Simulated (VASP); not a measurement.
Method: optB88-vdW, VASP's PBE PAW potentials (set 64) (plane waves; VASP 6.6.1).

A VASP calculation is set up with these files.

INCAR:
```
! general
SYSTEM    =  MoSe2
PREC      =  Accurate
ENCUT     =  480
LREAL     =  F   ! projection in real space or not
LASPH     =  T   ! aspherical one-centre terms

! electronic loop
EDIFF     =  1E-6
NELM      =  100   ! most electronic steps
ALGO      =  Normal   ! blocked Davidson
LMAXMIX   =  4

! smearing
ISMEAR    =  0
SIGMA     =  0.05   ! width (eV)

! functional
GGA       =  BO
LUSE_VDW  =  T
AGGAC     =  0.0
PARAM1    =  0.1833333333
PARAM2    =  0.22

! ions
IBRION    =  2
NSW       =  60   ! most ionic steps
ISIF      =  3   ! ions, shape and volume
EDIFFG    =  -0.02   ! ionic stop

! output
LWAVE     =  F
LCHARG    =  F
```

KPOINTS:
```
K-points
0
gamma
 7 7 2
```

File POSCAR:
```
MoSe2
1.0
  3.3331866255   0.0000000000   0.0000000000
 -1.6665933128   2.8866247313   0.0000000000
  0.0000000000   0.0000000000  13.1711537648
Mo Se
2 4
Cart
  1.6665949793   0.9622072816   9.8783653236
 -0.0000016666   1.9244174497   3.2927884412
  1.6665949793   0.9622072816   4.9705593109
 -0.0000016666   1.9244174497  11.5561361933
 -0.0000016666   1.9244174497   8.2005944539
  1.6665949793   0.9622072816   1.6150175715
```

POTCAR, in this order: Mo_sv Se (PBE.64 set). Program: vasp_std.

Problem. What will the output report for the number of irreducible k-points (NKPTS), largest plane-wave count, number of space-group operations, FFT grid (NGX, NGY, NGZ)?

Solution. 
The number of irreducible k-points (NKPTS) comes out as 16. The largest plane-wave count is 3054, the number of space-group operations is 24 and the FFT grid (NGX, NGY, NGZ) comes out as 24 × 24 × 96.

The compound is MoSe2 in the 2H layered structure. It was relaxed first. The start is the result of an earlier pass.
